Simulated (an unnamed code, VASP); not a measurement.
# Te2Pt (1T-PtTe2, 2 layers): VASP beside the unnamed code

Aim: how closely do two programs agree when they are given the same cell, functional and k mesh? Of the first pair: The structure shown is the start of the unnamed-code relaxation below; VASP solves that cell, so the two are compared at the walk's first step.

Calculated with the unnamed code; plane waves, with VASP 6.6.1 beside it; LDA.

## (1) The starting structure

The cell holds 6 atoms: 4 Te and 2 Pt. Its edges and angles: a = 4.020 Å, b = 4.020 Å, c = 47.397 Å, α = 90.0°, β = 90.0°, γ = 120.0°. Vacuum lies along c.

Coordinates:

```cif
data_structure
_symmetry_space_group_name_H-M 'P 1'
_symmetry_Int_Tables_number 1
_cell_length_a 4.0200
_cell_length_b 4.0200
_cell_length_c 47.3967
_cell_angle_alpha 90.000
_cell_angle_beta 90.000
_cell_angle_gamma 120.000
_cell_volume 663.33
loop_
_atom_site_label
_atom_site_type_symbol
_atom_site_fract_x
_atom_site_fract_y
_atom_site_fract_z
_atom_site_occupancy
Te1 Te 0.66667 0.33333 0.41353 1
Te2 Te 0.33333 0.66667 0.46519 1
Te3 Te 0.66667 0.33333 0.53481 1
Te4 Te 0.33333 0.66667 0.58647 1
Pt5 Pt 0.00000 0.00000 0.43936 1
Pt6 Pt 0.00000 0.00000 0.56064 1
```

## (2) the unnamed code: relaxation, LDA

The unnamed code runs on its default PAW (the set named soft_2) files.

The two programs are compared at the cell with which this relaxation starts, whose forces are those of its first step.

File input.yaml:

```yaml
crystal:
  lattice:
    - [4.02, 0.0, 0.0]
    - [-2.01, 3.4814221232, 0.0]
    - [0.0, 0.0, 47.3966535508]
  atoms:
    - { symbol: Te, position: [0.6666666667, 0.3333333333, 0.4135313051] }
    - { symbol: Pt, position: [0.0, 0.0, 0.4393593604] }
    - { symbol: Te, position: [0.3333333333, 0.6666666667, 0.4651874157] }
    - { symbol: Te, position: [0.6666666667, 0.3333333333, 0.5348125843] }
    - { symbol: Pt, position: [0.0, 0.0, 0.5606406396] }
    - { symbol: Te, position: [0.3333333333, 0.6666666667, 0.5864686949] }
  periodic: [true, true, false]
kpoints:
  mp_grid: { grid: [12, 12, 1] }
hamiltonian:
  xc: lda
scf:
  occupations: { method: fermi_dirac, width: 0.1 }
  convergence: { dr2_threshold: 1.0e-09 }
relax:
  f_tol: 0.01
  max_steps: 60
  cell: {}
output:
  write_potential: true
  write_density: true
  volumetric_format: npy
```

Started as:

```sh
dft run input.yaml --threads 4 --pin off --max-ram 6144MiB --backend cpu --events-out ev --progress --plain --runs-dir out
```

Numbers of over 12 decimals in the logs are rounded to 6 here.

Log:

```text
Warning: relax.cell: scf.convergence.dr2_threshold = 1e-9 eV is looser than the 1.81204173984e-10 eV advised for a relaxation that steers and ends on the stress (1e-10 eV for each atom of the cell: 6, times the square of relax.cell.stress_2d_tol = 0.05 N/m over 18.2 Å (the atoms' height at the walk's start and 5 Å past either face), 2.748e-2 GPa, over a crystal's default 0.05). What an SCF threshold leaves in a stress goes as its square root, and in the free energy as the threshold itself, and one threshold admits the most on a small cell: [figures from the program's tests cut] Set scf.convergence.dr2_threshold to 1.81204173984e-10 eV or tighter. [rest of the remark cut]
Engine: dft, aarch64-unknown-linux-gnu
Pseudopotentials: kind: paw
Pseudopotential: Te, paw, valence charge 16, recommended cutoff 420 eV (normal), Te.paw
Pseudopotential: Pt, paw, valence charge 18, recommended cutoff 420 eV (normal), Pt.paw
Functional definition: SPW92
  exchange = slater_x
  correlation = pw_c
Crystal: 6 atoms, lattice volume = 663.331 Å³
Basis set: ecut = 420 eV, 13011 PW (Γ)
Bands: 60, of which v1, the nominal top of the filled ones, is band 50 counted from 1 (49 counted from 0)
Symmetry: 12 space group operations
Space group: P-3m1 (ITA 164), of the structure as read, at distance tolerance 8.7e-5 Å
k-points: 19 of 144
Non-local potential: Te, projectors of the file, l = 0: 2, l = 1: 2, l = 2: 2, l = 3: 2
Non-local potential: Pt, projectors of the file, l = 0: 3, l = 1: 2, l = 2: 2, l = 3: 1
PAW form: soft (Blöchl's): semilocal exchange-correlation on the pseudo side does not see the compensation charge
PAW frozen core: Te, regenerated for the run's functional, and the local potential with it (the file was generated under x = pbe(κ = 0.804, μ = 0.219515), c = pbe(β = 0.066725))
PAW frozen core: Pt, regenerated for the run's functional, and the local potential with it (the file was generated under x = pbe(κ = 0.804, μ = 0.219515), c = pbe(β = 0.066725))
PAW one-centre angular grid: Te, 590 points (default); XC on 64 Gauss nodes
PAW one-centre angular grid: Pt, 590 points (default); XC on 64 Gauss nodes
Initial density: superposition of atomic densities (neutral atoms: chi_scale 0, normalization atom), corrected by the library's trained network
Initial wavefunctions: pseudopotential atomic-orbital guess
Functional: x = slater, c = lda
SCF iter   1: F=—  HF=-51800.391701 eV  |F-HF|=—  |Δ(HF+E_count)|=         —  Δρ=2.77e-3  dr2=5.06e-2  ethr=1.77e-3  ⟨swp⟩=16.1  Hψ=7242  notcnv=0  defer=11
preconditioner: auto → LDOS  [metal: Δε(μ)=0.271 eV  Ē_g=8.942 eV  σ=0.100 eV  W_gap=0.49  n_scr=108 (ndim 8)  ℏωp=9.6 eV  f_vac=0.746  D(μ)=1.24/eV (n_scr^D=8)  β→1.0]
SCF iter   2: F=—  HF=-51800.375768 eV  |F-HF|=—  |Δ(HF+E_count)|=   1.59e-2  Δρ=1.77e-3  dr2=4.48e-2  ethr=5.06e-5  ⟨swp⟩=4.5  Hψ=3787  notcnv=0  defer=31
SCF iter   3: F=—  HF=-51800.363208 eV  |F-HF|=—  |Δ(HF+E_count)|=   1.26e-2  Δρ=4.06e-4  dr2=2.42e-3  ethr=4.48e-5  ⟨swp⟩=2.6  Hψ=2171  notcnv=0  defer=31
SCF iter   4: F=—  HF=-51800.362411 eV  |F-HF|=—  |Δ(HF+E_count)|=   7.97e-4  Δρ=7.18e-5  dr2=6.17e-5  ethr=2.42e-6  ⟨swp⟩=3.8  Hψ=2638  notcnv=0  defer=31
SCF iter   5: F=—  HF=-51800.362407 eV  |F-HF|=—  |Δ(HF+E_count)|=   4.00e-6  Δρ=2.27e-5  dr2=6.90e-6  ethr=6.17e-8  ⟨swp⟩=4.4  Hψ=2927  notcnv=0  defer=31
SCF iter   6: F=—  HF=-51800.362534 eV  |F-HF|=—  |Δ(HF+E_count)|=   1.27e-4  Δρ=5.74e-6  dr2=4.09e-7  ethr=6.90e-9  ⟨swp⟩=3.7  Hψ=2452  notcnv=0  defer=31
SCF iter   7: F=—  HF=-51800.362535 eV  |F-HF|=—  |Δ(HF+E_count)|=   5.80e-7  Δρ=2.14e-6  dr2=3.75e-8  ethr=4.09e-10  ⟨swp⟩=3.7  Hψ=2562  notcnv=0  defer=31
SCF iter   8: F=—  HF=-51800.362535 eV  |F-HF|=—  |Δ(HF+E_count)|=   5.26e-8  Δρ=7.13e-7  dr2=4.27e-9  ethr=3.75e-11  ⟨swp⟩=3.9  Hψ=2525  notcnv=0  defer=31
SCF iter   9: F=-51800.362535 eV  HF=-51800.362535 eV  |F-HF|=7.42e-10  |Δ(HF+E_count)|=   1.04e-8  Δρ=1.26e-7  dr2=1.08e-10  ethr=1.00e-12  ⟨swp⟩=12.8  Hψ=8667  notcnv=0
SCF 1 converged in 9 iterations: F = -51800.362535 eV  dr2 = 1.08e-10
  greatest PAW one-centre occupation: 1.000 electrons in one spin orbital (limit 2), on the Pt atom at site 4 (counted from 0), in its partial waves of l = 0
[...]
preconditioner: auto → LDOS  [insulator: Δε(μ)=0.409 eV  Ē_g=8.761 eV  σ=0.100 eV  W_gap=0.59  n_scr=108 (ndim 8)  ℏωp=9.7 eV  f_vac=0.752  D(μ)=1.54/eV (n_scr^D=8)  ε∞_Penn≈2.2  β→1.0]
SCF iter   2: F=—  HF=-51800.863949 eV  |F-HF|=—  |Δ(HF+E_count)|=   1.25e-4  Δρ=4.23e-6  dr2=9.20e-8  ethr=2.36e-10  ⟨swp⟩=5.1  Hψ=3670  notcnv=0
SCF iter   3: F=—  HF=-51800.863949 eV  |F-HF|=—  |Δ(HF+E_count)|=   5.98e-8  Δρ=1.26e-6  dr2=1.69e-8  ethr=9.20e-11  ⟨swp⟩=2.9  Hψ=2248  notcnv=0
SCF iter   4: F=—  HF=-51800.863949 eV  |F-HF|=—  |Δ(HF+E_count)|=   4.77e-9  Δρ=3.71e-7  dr2=1.63e-9  ethr=1.69e-11  ⟨swp⟩=2.9  Hψ=2329  notcnv=0
SCF iter   5: F=-51800.863949 eV  HF=-51800.863949 eV  |F-HF|=4.51e-10  |Δ(HF+E_count)|=  4.00e-10  Δρ=5.05e-8  dr2=5.28e-11  ethr=1.00e-12  ⟨swp⟩=23.1  Hψ=9984  notcnv=0
SCF 7 converged in 5 iterations: F = -51800.863949 eV  dr2 = 5.28e-11
relax step   7: F+E_penalty+E_count = -51800.86394908 eV  Δ(F+E_penalty+E_count) = +9.290e-4 eV  max|allowed force component| = 4.577e-3 eV/Å  Δτ_max = 0.0000 Å  P = +0.027 N/m  Ω = 648.898 Å³  fix = [c, alpha, beta]  reactions: c +0.000 N/m  stress off target by 2.74e-2 N/m on what of the cell is left free  SCF on the basis re-selected at this cell (its energy is not comparable with the rows above)  (5 SCF iters)
basis re-selected at this cell: Δ(F+E_penalty+E_count) = +9.290e-4 eV, ΔP = -0.001 N/m vs the last step (what re-selecting the basis moved, of the pressure what is left beyond the Pulay correction that the steps carried, after the strain that the cell walked since its last selection, with what the two solves' SCF thresholds leave and, on support functions, any second-order correction that the steps lacked; it is no m [...]
WARN: The output density's exchange-correlation potential varies sharply where the density is thin. Do not read a vacuum level from v_tot or v_xc, or from such a field of the output density. On a cell that repeats whose density bears no net charge and no dipole along the vacuum's axis use v_es (v_loc + v_h of the components); under efield.dipole_correction with no amplitude use v_es + v_field, which holds any externa [...]
SCF converged after 5 iterations
Free energy (F): -51800.863949 eV
Harris-Foulkes:  -51800.863949 eV  (|F-HF|=4.51e-10)
Internal energy: -51800.809819 eV  (E = F + TS)
E sigma→0 (E₀):  -51800.836884 eV
Entropy (-TS):   -0.054130 eV (-9.022 meV/atom)
Fermi energy:    -4.557856 eV
--- Per-component energies (eV) ---
  E_band       = -3231.034663
  E_kinetic    = 2010.836333
  E_local      = -576436.936625  (includes V_loc(G=0)·N_el)
  E_nonlocal   = -806.381162
  E_hartree    = 287576.973204
  E_xc         = -1019.526828
  E_vxc        = -1029.362140  (∫ρ·V_xc dr)
  E_paw        = -36397.173355  (= ΣΔE_a)
  E_vpaw       = -2123.134422  (= ΣTr[D̂ρ^β])
  E_aug_tail   = -0.000416  (compensation charges beyond the density's cutoff)
  E_ewald      = 273267.756646
  E_core_change = 3.642384  (= ΣΔE_core)
  E_smearing   = -0.054130  (= −TS)
  E_closure    = 0.000000  (closes the sum)
  Σ components = -51800.863949   (vs F -51800.863949, Δ=0.00e0)
--- Forces (eV/Å), atoms counted from 1 ---
  atom   1  Te    -0.00000000    -0.00000000    -0.00048247
  atom   2  Pt     0.00000000     0.00000000     0.00457698
  atom   3  Te     0.00000000     0.00000000    -0.00266724
  atom   4  Te    -0.00000000    -0.00000000     0.00266724
  atom   5  Pt    -0.00000000    -0.00000000    -0.00457698
  atom   6  Te     0.00000000     0.00000000     0.00048247
  max |Σ_I F_I| component: 2.89e-19 eV/Å
--- 2D stress c σ (N/m, compression-positive) ---
        0.027445      -0.000000       0.000000
       -0.000000       0.027445       0.000000
        0.000000       0.000000       0.000000
  P = ½ c Tr σ = 0.0274 N/m
--- Band table (eV; the first three rows and the last of 19) ---
  k-point 0: bands = [... 46 lower, -5.4754, -5.0360, -5.0360, -4.1833, -3.0558, -3.0558, -2.4113, -2.4113, ... 6 higher]
  k-point 1: bands = [... 46 lower, -5.5517, -5.3280, -5.0807, -4.0409, -3.4536, -3.2009, -2.9661, -2.4809, ... 6 higher]
  k-point 2: bands = [... 46 lower, -5.8089, -5.4943, -5.2813, -4.9192, -3.8799, -3.4329, -3.1822, -2.5977, ... 6 higher]
  k-point 18: bands = [... 46 lower, -7.1368, -7.1368, -6.5555, -6.5555, -4.4408, -4.4408, -2.9449, -2.9449, ... 6 higher]
  the weakly bound empty levels are not read free of the cell's end (no_gap_told)
--- Relaxed structure (6 steps of the walk, 6 accepted, 1 SCFs on fresh bases) ---
  F+E_penalty+E_count = -51800.86394908 eV   max|allowed force component| = 4.577e-3 eV/Å   (the final SCF, on the basis selected at the relaxed cell)
  cell:  # Å, volume = 648.8979 Å³
    - [3.976024, 0, 0]
    - [-1.988012, 3.443338, 0]
    - [0, 0, 47.3966535508]
  atoms:
    - { symbol: Te, position: [0.666667, 0.333333, 0.416933] }
    - { symbol: Pt, position: [1.6732258033638751e-18, 3.346451606727749e-18, 0.446001] }
    - { symbol: Te, position: [0.333333, 0.666667, 0.474191] }
    - { symbol: Te, position: [0.666667, 0.333333, 0.525809] }
    - { symbol: Pt, position: [-1.6732258033638745e-18, -3.3464516067277487e-18, 0.553999] }
    - { symbol: Te, position: [0.333333, 0.666667, 0.583067] }
```

Run time: 82 s. Hardware: 4 threads of Arm Neoverse V1, shared host; peak memory 1.5 GiB.

In the SCF lines HF is the Harris–Foulkes energy and dr2 the Hartree energy of the density residual, in eV; the loop may stop once dr2 is under the threshold and the program's other checks hold. Hψ counts applications of the Hamiltonian.

## (3) VASP: single point, LDA, start cell, pair 1

The same cell, functional (in two slightly different forms), mesh and smearing now go to VASP, with its own data sets.

Lines of VASP's logs that name or quote its potential files are left out.

File INCAR:

```
SYSTEM = Te2Pt
PREC = Accurate
ENCUT = 400
EDIFF = 1E-06
NELM = 120
ISMEAR = -1
SIGMA = 0.1
LREAL = .FALSE.
ALGO = Normal
GGA = CA
NBANDS = 28
LASPH = .TRUE.
LORBIT = 11
LWAVE = .FALSE.
LCHARG = .FALSE.
ISIF = 2
LDIPOL = .TRUE.
IDIPOL = 3
DIPOL = 0.5 0.5 0.5
LVHAR = .TRUE.
GGA_COMPAT = .FALSE.
NELMDL = -8
KPAR = 2
```

File POSCAR:

```
Te2Pt
1.0
    4.0200000000      0.0000000000      0.0000000000
   -2.0100000000      3.4814220000      0.0000000000
    0.0000000000      0.0000000000     47.3966540000
Te Pt
4 2
Direct
    0.6666666667      0.3333333333      0.4135313012
    0.3333333333      0.6666666667      0.4651874160
    0.6666666667      0.3333333333      0.5348125840
    0.3333333333      0.6666666667      0.5864686988
    0.0000000000      0.0000000000      0.4393593480
    0.0000000000      0.0000000000      0.5606406309
```

File KPOINTS:

```
Automatic mesh
0
Gamma
12 12 1
0 0 0
```

The projector-augmented-wave data sets are Te and Pt (LDA family, release 64).

Started as:

```sh
mpirun -np 2 vasp_std
```

Log:

```text
[banner, memory and clock lines left out]
running    2 mpi-ranks, on    1 nodes
 distrk:  each k-point on    1 cores,    2 groups
 distr:  one band on    1 cores,    1 groups

 POSCAR found type information on POSCAR TePt
 POSCAR found :  2 types and       6 ions
 LDA part: xc-table for (Slater(with rela. corr.)+CA(PZ))
 , standard interpolation
 POSCAR, INCAR and KPOINTS ok, starting setup
 FFT: planning ... GRIDC
 FFT: planning ... GRID_SOFT
 FFT: planning ... GRID
 WAVECAR not read
 entering main loop
       N       E                     dE             d eps       ncg     rms          rms(c)
DAV:   1     0.327916707722E+03    0.32792E+03   -0.11844E+04  1072   0.905E+02
DAV:   2     0.137753633480E+02   -0.31414E+03   -0.30299E+03  1684   0.181E+02
DAV:   3    -0.315783008017E+02   -0.45354E+02   -0.44703E+02  1356   0.777E+01
DAV:   4    -0.329343771735E+02   -0.13561E+01   -0.13413E+01  1552   0.151E+01
DAV:   5    -0.329591086120E+02   -0.24731E-01   -0.24662E-01  1480   0.226E+00
DAV:   6    -0.329598058296E+02   -0.69722E-03   -0.69712E-03  1512   0.322E-01
DAV:   7    -0.329598373455E+02   -0.31516E-04   -0.31515E-04  1492   0.656E-02
DAV:   8    -0.329598388769E+02   -0.15314E-05   -0.15311E-05  1396   0.124E-02    0.201E+01
DAV:   9    -0.321417378393E+02    0.81810E+00   -0.51789E+00  1132   0.168E+01    0.139E+01
DAV:  10    -0.319901431296E+02    0.15159E+00   -0.21840E+00  1108   0.114E+01    0.462E+00
DAV:  11    -0.318368389014E+02    0.15330E+00   -0.29470E-01  1116   0.447E+00    0.107E+00
DAV:  12    -0.318278849196E+02    0.89540E-02   -0.11692E-01  1144   0.220E+00    0.396E-01
DAV:  13    -0.318277750177E+02    0.10990E-03   -0.66219E-03  1192   0.505E-01    0.517E-01
DAV:  14    -0.318281319316E+02   -0.35691E-03   -0.45347E-04  1340   0.132E-01    0.194E-01
[...]
DAV:  18    -0.318275394888E+02   -0.78592E-05   -0.92590E-06  1140   0.196E-02    0.134E-02
DAV:  19    -0.318275418863E+02   -0.23975E-05   -0.77994E-07   692   0.587E-03    0.232E-03
DAV:  20    -0.318275478914E+02   -0.60051E-05   -0.71417E-07   784   0.413E-03    0.396E-03
DAV:  21    -0.318275508384E+02   -0.29470E-05   -0.15946E-07   708   0.125E-03    0.103E-03
DAV:  22    -0.318275554095E+02   -0.45711E-05   -0.61754E-07   772   0.150E-03    0.779E-04
DAV:  23    -0.318275564412E+02   -0.10316E-05   -0.58785E-08   704   0.821E-04    0.615E-04
DAV:  24    -0.318275574603E+02   -0.10191E-05   -0.40367E-08   652   0.493E-04    0.834E-04
DAV:  25    -0.318275578269E+02   -0.36660E-06   -0.18679E-08   628   0.280E-04
   1 F= -.31827558E+02 E0= -.31804368E+02  d E =-.463806E-01
```

(Part 1 of 2 ends here.)

[Lines on the potential files, build, host, timing and source positions are cut from VASP's logs without a mark.]

[Logs are printed without paths, hosts, clocks, repeated set-up lines and the standing remarks that a program may print on its own settings, such as how far it seeks lower states.]

[Hosts, paths, dates, database ids (printed as entryN), source tags and the programs' standing remarks are cut or masked in the printed files.]

[VASP runs that did not converge can be left out without a line of their own.]
